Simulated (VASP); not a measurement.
Level of theory: r2SCAN meta-GGA, VASP's PBE PAW potentials (set 64) (plane waves; VASP).

The input files of a VASP run:

**KPOINTS**
```
Regular mesh
0
gamma
8 8 5
0 0 0
```

### INCAR
```
SYSTEM=Te
PREC=Accurate; ENCUT=500; LREAL=.False.
LASPH=.True.
EDIFF=1E-6; NELM=100; ALGO=Normal
LMAXMIX=4; LMIXTAU=.True.
ISMEAR=1; SIGMA=0.1
METAGGA=R2SCAN
IBRION=2; NSW=40; ISIF=3
EDIFFG=-0.02; PSTRESS=50
LWAVE=.False.; LCHARG=.False.
```

File POSCAR:
```
Te
1.0
  2.1088371964  -3.6526127423   0.0000000000
  2.1088371964   3.6526127423   0.0000000000
  0.0000000000   0.0000000000   5.9550400453
Te
3
Cartesian
  2.7069224228  -2.6166988640   3.9700286819
  3.0215039405   0.0000000000   0.0000000000
  2.7069224228   2.6166988640   1.9850113634
```

POTCAR, in this order: Te (PBE.64 set). Program: vasp_std.

Output of the run:

File OSZICAR:
```
       N       E                     dE             d eps       ncg     rms          rms(c)
DAV:   1     0.950384426613E+01    0.95038E+01   -0.67659E+03  1040   0.112E+03
DAV:   2    -0.737367757916E+02   -0.83241E+02   -0.79860E+02  1399   0.161E+02
DAV:   3    -0.789572295051E+02   -0.52205E+01   -0.51845E+01  1285   0.457E+01
DAV:   4    -0.790293818826E+02   -0.72152E-01   -0.72117E-01  1183   0.663E+00
DAV:   5    -0.790308678230E+02   -0.14859E-02   -0.14859E-02  1286   0.962E-01    0.117E+01
DAV:   6    -0.766603651151E+02    0.23705E+01   -0.23161E-01  1050   0.486E+00    0.872E+00
DAV:   7    -0.746109787452E+02    0.20494E+01   -0.11827E+00  1055   0.733E+00    0.664E+00
DAV:   8    -0.758881405836E+02   -0.12772E+01   -0.47705E-01  1040   0.552E+00    0.434E-01
DAV:   9    -0.760379043712E+02   -0.14976E+00   -0.63571E-02  1075   0.209E+00    0.638E-01
DAV:  10    -0.760559270212E+02   -0.18023E-01   -0.13485E-02  1065   0.120E+00    0.269E-01
DAV:  11    -0.760487320875E+02    0.71949E-02   -0.58659E-03  1055   0.786E-01    0.256E-01
DAV:  12    -0.760557792560E+02   -0.70472E-02   -0.28816E-03  1045   0.584E-01    0.511E-02
DAV:  13    -0.760564320923E+02   -0.65284E-03   -0.51957E-04  1110   0.233E-01    0.993E-02
DAV:  14    -0.760563795677E+02    0.52525E-04   -0.12943E-05  1190   0.312E-02    0.991E-02
DAV:  15    -0.760564370839E+02   -0.57516E-04   -0.44898E-06  1060   0.236E-02    0.661E-02
DAV:  16    -0.760565988333E+02   -0.16175E-03   -0.10901E-04  1045   0.114E-01    0.108E-02
DAV:  17    -0.760566030800E+02   -0.42467E-05   -0.33217E-06  1165   0.131E-02    0.162E-02
DAV:  18    -0.760566040448E+02   -0.96476E-06   -0.81714E-08   530   0.303E-03
   1 F= -.73193608E+02 E0= -.73193704E+02  d E =-.731936E+02
       N       E                     dE             d eps       ncg     rms          rms(c)
DAV:   1    -0.760468429995E+02    0.97601E-02   -0.15033E-02  1040   0.669E-01    0.112E-01
DAV:   2    -0.760467198610E+02    0.12314E-03   -0.57433E-04  1075   0.167E-01    0.627E-02
DAV:   3    -0.760466112546E+02    0.10861E-03   -0.20789E-04  1080   0.789E-02    0.436E-02
DAV:   4    -0.760466137000E+02   -0.24454E-05   -0.98630E-06  1210   0.227E-02    0.407E-02
DAV:   5    -0.760466144735E+02   -0.77354E-06   -0.28325E-06   895   0.180E-02
   2 F= -.73193769E+02 E0= -.73193865E+02  d E =-.161682E-03
       N       E                     dE             d eps       ncg     rms          rms(c)
DAV:   1    -0.760480495642E+02   -0.14359E-02   -0.31044E-04  1040   0.968E-02    0.169E-02
DAV:   2    -0.760480484823E+02    0.10819E-05   -0.11347E-05  1080   0.239E-02    0.858E-03
DAV:   3    -0.760480443312E+02    0.41512E-05   -0.46944E-06  1065   0.151E-02    0.724E-03
DAV:   4    -0.760480452075E+02   -0.87630E-06   -0.43264E-07   535   0.745E-03
   3 F= -.73193776E+02 E0= -.73193872E+02  d E =-.168079E-03
       N       E                     dE             d eps       ncg     rms          rms(c)
DAV:   1    -0.760472065472E+02    0.83778E-03   -0.71483E-03  1040   0.502E-01    0.667E-02
DAV:   2    -0.760472462747E+02   -0.39728E-04   -0.30677E-04  1200   0.124E-01    0.118E-02
DAV:   3    -0.760472443881E+02    0.18866E-05   -0.62314E-06  1140   0.217E-02    0.945E-03
DAV:   4    -0.760472448960E+02   -0.50788E-06   -0.24678E-06   763   0.112E-02
   4 F= -.73193961E+02 E0= -.73194058E+02  d E =-.185206E-03
       N       E                     dE             d eps       ncg     rms          rms(c)
DAV:   1    -0.760447976061E+02    0.24468E-02   -0.42215E-02  1040   0.122E+00    0.153E-01
DAV:   2    -0.760450273747E+02   -0.22977E-03   -0.17838E-03  1200   0.298E-01    0.301E-02
DAV:   3    -0.760450244496E+02    0.29251E-05   -0.36686E-05  1148   0.509E-02    0.246E-02
DAV:   4    -0.760450254875E+02   -0.10379E-05   -0.16986E-05  1120   0.274E-02    0.131E-02
DAV:   5    -0.760450192797E+02    0.62078E-05   -0.39471E-06  1090   0.188E-02    0.652E-03
DAV:   6    -0.760450284871E+02   -0.92074E-05   -0.20885E-06   720   0.160E-02    0.153E-03
DAV:   7    -0.760450242123E+02    0.42748E-05   -0.79165E-07   525   0.911E-03    0.110E-03
DAV:   8    -0.760450262316E+02   -0.20193E-05   -0.84951E-08   520   0.255E-03    0.221E-04
DAV:   9    -0.760450262049E+02    0.26738E-07   -0.18532E-08   520   0.119E-03
   5 F= -.73194146E+02 E0= -.73194245E+02  d E =-.370262E-03
```

OUTCAR:
```
------------------------ aborting loop because EDIFF is reached ----------------------------------------
  FORCE on cell =-STRESS in cart. coord.  units (eV):
  Direction    XX          YY          ZZ          XY          YZ          ZX
  --------------------------------------------------------------------------------------
  Total        2.8452433      2.8452423      2.8159124      0.0000000     -0.0000000      0.0000000
  in kB       49.9011387     49.9011217     49.3867200      0.0000000     -0.0000000      0.0000000
  external PRESSURE =      -0.2703399 kB  Pullay stress =      50.0000000 kB
  volume of cell :       91.35
      direct lattice vectors                 reciprocal lattice vectors
     2.103251824 -3.642938400 -0.000000000     0.237727121 -0.137251840  0.000000000
     2.103251824  3.642938400  0.000000000     0.237727121  0.137251840 -0.000000000
     0.000000000  0.000000000  5.961374921     0.000000000 -0.000000000  0.167746537
 POSITION                                       TOTAL-FORCE (eV/Angst)
 -----------------------------------------------------------------------------------
      2.70359     -2.60312      3.97425         0.001559      0.002701      0.000000
      3.00582      0.00000      5.96137        -0.003119      0.000000      0.000000
      2.70359      2.60312      1.98712         0.001559     -0.002701     -0.000000
 -----------------------------------------------------------------------------------
    total drift:                               -0.000198     -0.000390      0.000016
  FREE ENERGIE OF THE ION-ELECTRON SYSTEM (eV)
  ---------------------------------------------------
  free  energy   TOTEN  =       -76.0450262049 eV

  energy  without entropy=      -76.0453231845  energy(sigma->0) =      -76.04512520
  enthalpy is  TOTEN    =       -73.1941460839 eV   P V=        2.8508801210

 reached required accuracy - stopping structural energy minimisation
```
(Selected blocks of OUTCAR.)

### CONTCAR
```
Te
   1.00000000000000
     2.1032518242037703   -3.6429383996432887   -0.0000000000000000
     2.1032518242037703    3.6429383996432887    0.0000000000000000
     0.0000000000000000    0.0000000000000000    5.9613749212992726
  Te
     3
Direct
     0.9999999999904708    0.2854351559953318    0.6666669999999968
     0.7145648441141992    0.7145648441141992    1.0000000000000000
     0.2854351559953318    0.9999999999904708    0.3333330000000032
```

The compound is Te in the trig structure. This run relaxes it under an external pressure of 5 GPa. Symmetry was kept, so distortions that lower it aren't found.
